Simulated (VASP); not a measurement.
All values below come from PBE GGA with D3 dispersion (Becke-Johnson damping), VASP's PBE PAW potentials (set 64) (plane waves; VASP).

The input files of a VASP run:

POSCAR:
```
AgSbTe2
1.0
  2.1443815225   1.2380596452   6.7721295518
 -2.1443815225   1.2380596452   6.7721295518
  0.0000000000  -2.4761183250   6.7721295578
Te Ag Sb
2 1 1
Direct
  0.2443309405   0.2443309405   0.2443309405
  0.7556690595   0.7556690595   0.7556690595
  0.5000000000   0.5000000000   0.5000000000
  0.0000000000   0.0000000000   0.0000000000
```

**INCAR**
```
# general
SYSTEM   =  AgSbTe2
PREC     =  Accurate
ENCUT    =  400
LREAL    =  .False.
LASPH    =  .True.   # aspherical one-centre terms

# electronic loop
EDIFF    =  1E-6   # SCF stop (eV)
NELM     =  100
ALGO     =  Normal   # blocked Davidson
LMAXMIX  =  4

# smearing
ISMEAR   =  1
SIGMA    =  0.1

# functional
GGA      =  PE   # PBE
IVDW     =  12   # D3, Becke-Johnson

# ions
IBRION   =  2   # conjugate gradients
NSW      =  60
ISIF     =  3
EDIFFG   =  -0.02

# output
LWAVE    =  .False.
LCHARG   =  .False.
```

**KPOINTS**
```
Automatic mesh
0
Gamma
8 8 8
0 0 0
```

POTCAR, in this order: Te Ag Sb (PBE.64 set). Program: vasp_std.

**Question.** What will the output report for the number of irreducible k-points (NKPTS), number of bands (NBANDS), largest plane-wave count, number of space-group operations, FFT grid (NGX, NGY, NGZ)?

**Answer.** 
number of irreducible k-points (NKPTS): 65
number of bands (NBANDS): 18
largest plane-wave count: 1973
number of space-group operations: 12
FFT grid (NGX, NGY, NGZ): 48 × 48 × 48

The structure comes from a measured AgSbTe2 entry (R-3m) of the Crystallography Open Database, whose conditions weren't checked. This run relaxes it. Symmetry was kept, so distortions that lower it aren't found. The start is the result of an earlier pass.
